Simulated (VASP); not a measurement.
A convergence study with VASP on KZnF3 (cubic perovskite): a few settings are varied, all else stays as given below, so the limit is that of these other settings. The cell's lengths are 1 % over those of the tabulated start and one atom is moved, so it is off equilibrium.

```xyz
5
Lattice="4.0905 0.0000 0.0000 0.0000 4.0905 0.0000 0.0000 0.0000 4.0905" Properties=species:S:1:pos:R:3 pbc="T T T"
K      0.0000     0.0000     0.0000
Zn     2.0452     2.0452     2.0452
F      2.0452     0.0000     2.0452
F      0.0000     2.0452     2.0452
F      2.1059     2.0452     0.0000
```

Level of theory: PBE GGA, VASP's PBE PAW potentials (set 64) (plane waves; VASP). The last row used: 900 eV cut-off, 4×4×4 Γ-centred mesh, Gaussian smearing of 0.050 eV, potentials K_sv Zn F_h.

Gaps are read on the run's mesh, which can miss a band edge. Energies of different potentials or hybrids have different zeros.

| setting | E (eV/atom) | pressure (GPa) | largest force (eV/Å) | gap on the mesh (eV) | plane waves |
|---|---|---|---|---|---|
| ENCUT = 300, POTCAR K_sv Zn F | (withheld) | (withheld) | 0.085 | (withheld) | 840 |
| ENCUT = 520, POTCAR K_sv Zn F | -4.0620 | 2.28 | 0.114 | 3.716 | 1856 |
| ENCUT = 900, POTCAR K_sv Zn F | -4.0652 | 2.52 | 0.114 | 3.721 | 4224 |
| ENCUT = 300, POTCAR K_pv Zn F | (withheld) | (withheld) | (withheld) | (withheld) | 840 |
| ENCUT = 400, POTCAR K_pv Zn F | -4.0601 | -5.31 | 0.122 | 3.724 | 1250 |
| ENCUT = 520, POTCAR K_pv Zn F | -4.0492 | 2.74 | 0.116 | 3.713 | 1856 |
| ENCUT = 700, POTCAR K_pv Zn F | -4.0518 | 2.59 | 0.116 | 3.716 | 2897 |
| ENCUT = 900, POTCAR K_pv Zn F | -4.0524 | 2.96 | 0.116 | 3.717 | 4224 |
| ENCUT = 300, POTCAR K_sv Zn_GW F | -4.1472 | -57.74 | 0.085 | 3.844 | 840 |
| ENCUT = 400, POTCAR K_sv Zn_GW F | -4.0809 | -6.03 | 0.118 | 3.782 | 1250 |
| ENCUT = 520, POTCAR K_sv Zn_GW F | -4.0698 | 1.84 | 0.113 | 3.765 | 1856 |
| ENCUT = 700, POTCAR K_sv Zn_GW F | -4.0726 | 1.77 | 0.114 | 3.767 | 2897 |
| ENCUT = 300, POTCAR K_sv Zn_sv_GW F | -3.5339 | -166.93 | 0.091 | 3.949 | 840 |
| ENCUT = 400, POTCAR K_sv Zn_sv_GW F | -4.0763 | -7.68 | 0.116 | 3.786 | 1250 |
| ENCUT = 300, POTCAR K_sv Zn F_s | -4.0581 | -0.16 | 0.112 | 3.710 | 840 |
| ENCUT = 400, POTCAR K_sv Zn F_s | -4.0571 | 2.28 | 0.114 | 3.712 | 1250 |
| ENCUT = 520, POTCAR K_sv Zn F_s | -4.0604 | 2.39 | 0.114 | 3.720 | 1856 |
| ENCUT = 700, POTCAR K_sv Zn F_s | -4.0610 | 2.65 | 0.113 | 3.721 | 2897 |
| ENCUT = 900, POTCAR K_sv Zn F_s | -4.0611 | 2.67 | 0.113 | 3.721 | 4224 |
| ENCUT = 300, POTCAR K_sv Zn F_h | -1.4517 | -353.52 | 0.156 | 1.776 | 840 |
| ENCUT = 400, POTCAR K_sv Zn F_h | -2.8393 | -220.50 | 0.141 | 3.026 | 1250 |
| ENCUT = 520, POTCAR K_sv Zn F_h | -3.7989 | -90.67 | 0.172 | 3.548 | 1856 |
| ENCUT = 700, POTCAR K_sv Zn F_h | -4.0492 | -13.44 | 0.111 | 3.704 | 2897 |
| ENCUT = 900, POTCAR K_sv Zn F_h | -4.0666 | 1.77 | 0.114 | 3.717 | 4224 |

Problem. Complete the blanks.

Solution. 
- ENCUT = 300, POTCAR K_pv Zn F, E (eV/atom): -4.1319
- ENCUT = 300, POTCAR K_pv Zn F, pressure (GPa): -53.87
- ENCUT = 300, POTCAR K_pv Zn F, largest force (eV/Å): 0.086
- ENCUT = 300, POTCAR K_pv Zn F, gap on the mesh (eV): 3.733
- ENCUT = 300, POTCAR K_sv Zn F, E (eV/atom): -4.1455
- ENCUT = 300, POTCAR K_sv Zn F, pressure (GPa): -54.45
- ENCUT = 300, POTCAR K_sv Zn F, gap on the mesh (eV): 3.736

Left out are rungs that failed or repeat a setting and relaxations that didn't move; long series are thinned to 24 rows.

The compound is KZnF3 in the cubic perovskite structure. The cell was not relaxed at this level, it is distorted from the ideal structure.
